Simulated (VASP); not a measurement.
Given:

Space group Pm-3m (No. 221); a = 6.1598 Å, b = 6.1598 Å, c = 6.1598 Å, α = 90.00°, β = 90.00°, γ = 90.00°

```json
[
 {"atom": "Cs", "site": "1a", "symmetry": "m-3m", "x": "0.0000", "y": "0.0000", "z": "0.0000"},
 {"atom": "Sn", "site": "1b", "symmetry": "m-3m", "x": "0.5000", "y": "0.5000", "z": "0.5000"},
 {"atom": "I", "site": "3c", "symmetry": "4/mm.m", "x": "0.0000", "y": "0.5000", "z": "0.5000"}
]
```

Method: PBEsol GGA, VASP's PBE PAW potentials (set 64) (plane waves; VASP 6.6.1). Run with 520 eV cut-off, 4×4×4 Γ-centred mesh, Gaussian smearing of 0.050 eV, potentials Cs_sv Sn_d I.

### Question
Give the energy at these volumes per atom, relative to the lowest: 43.90, 45.30, 46.70, 48.10, 49.50 Å³.

### Answer
9.9, 2.5, 0.0, 2.1, 8.2 meV/atom. A third-order Birch-Murnaghan fit gives B0 = 17.2 GPa; five points on this 4×4×4 mesh don't settle its pressure derivative.

The compound is CsSnI3 in the cubic perovskite structure, the ideal cubic form; the compound distorts at low or room temperature. It was relaxed first.
